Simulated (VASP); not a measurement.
Output of a VASP run:

OSZICAR:
```
       N       E                     dE             d eps       ncg     rms          rms(c)
DAV:   1     0.639346465722E+02    0.63935E+02   -0.56559E+03  8656   0.139E+03
DAV:   2    -0.170307080631E+00   -0.64105E+02   -0.63116E+02  8700   0.263E+02
DAV:   3    -0.251660299259E+01   -0.23463E+01   -0.23381E+01  9972   0.607E+01
DAV:   4    -0.256693407740E+01   -0.50331E-01   -0.50320E-01 10892   0.870E+00
DAV:   5    -0.256910743336E+01   -0.21734E-02   -0.21733E-02 10522   0.148E+00    0.246E+00
DAV:   6    -0.254426308048E+01    0.24844E-01   -0.46907E-02  9818   0.489E+00    0.122E+00
DAV:   7    -0.253923691947E+01    0.50262E-02   -0.14824E-02 10052   0.256E+00    0.272E-01
DAV:   8    -0.253889808892E+01    0.33883E-03   -0.82225E-04 10742   0.571E-01    0.348E-02
DAV:   9    -0.253890306368E+01   -0.49748E-05   -0.11540E-05 11242   0.498E-02    0.142E-02
DAV:  10    -0.253890367412E+01   -0.61044E-06   -0.11014E-06  5908   0.157E-02
   1 F= -.25389037E+01 E0= -.25388610E+01  d E =-.127909E-03
```

**OUTCAR**
```
------------------------ aborting loop because EDIFF is reached ----------------------------------------
  FORCE on cell =-STRESS in cart. coord.  units (eV):
  Direction    XX          YY          ZZ          XY          YZ          ZX
  --------------------------------------------------------------------------------------
  Total        0.5320080      0.5284661      0.6013930     -0.0000000      0.0000000      0.0000000
  in kB       33.6534198     33.4293719     38.0425331     -0.0000000      0.0000000      0.0000000
  external PRESSURE =      35.0417749 kB  Pullay stress =       0.0000000 kB
  volume of cell :       25.33
      direct lattice vectors                 reciprocal lattice vectors
    -1.605815000  1.623397000  2.428954000     0.000000000  0.307996134  0.205849926
     1.605815000 -1.623397000  2.428954000     0.311368371  0.000000000  0.205849926
     1.605815000  1.623397000 -2.428954000     0.311368371  0.307996134  0.000000000
 POSITION                                       TOTAL-FORCE (eV/Angst)
 -----------------------------------------------------------------------------------
      0.00000      0.00000      0.00000         0.000000      0.000000     -0.000000
 -----------------------------------------------------------------------------------
    total drift:                               -0.000000      0.000000      0.000000
  FREE ENERGIE OF THE ION-ELECTRON SYSTEM (eV)
  ---------------------------------------------------
  free  energy   TOTEN  =        -2.5389036741 eV

  energy  without entropy=       -2.5387757647  energy(sigma->0) =       -2.53886104
```
(Selected blocks of OUTCAR.)

POSCAR:
```
In
1
   -1.6058150000     1.6233970000     2.4289540000
    1.6058150000    -1.6233970000     2.4289540000
    1.6058150000     1.6233970000    -2.4289540000
In
1
Direct
  0.0000000000   0.0000000000   0.0000000000
```

Write an INCAR and KPOINTS that could have produced this output.

One answer among several that fit: the input of the run itself, PBE GGA, plane waves, VASP's PBE PAW potentials (set 64).

**INCAR**
```
SYSTEM = In
PREC = Accurate; ENCUT = 400; LREAL = .False.
LASPH = .True.
EDIFF = 1E-6; NELM = 100; ALGO = Normal
LMAXMIX = 4
ISMEAR = 1; SIGMA = 0.1
GGA = PE
ISIF = 2
LWAVE = .False.; LCHARG = .False.
```

### KPOINTS
```
Automatic mesh
0
Gamma
14 14 14
0 0 0
```

POTCAR, in this order: In_d (PBE.64 set). Program: vasp_std.

The compound is In in the bct structure. The cell was not relaxed at this level.
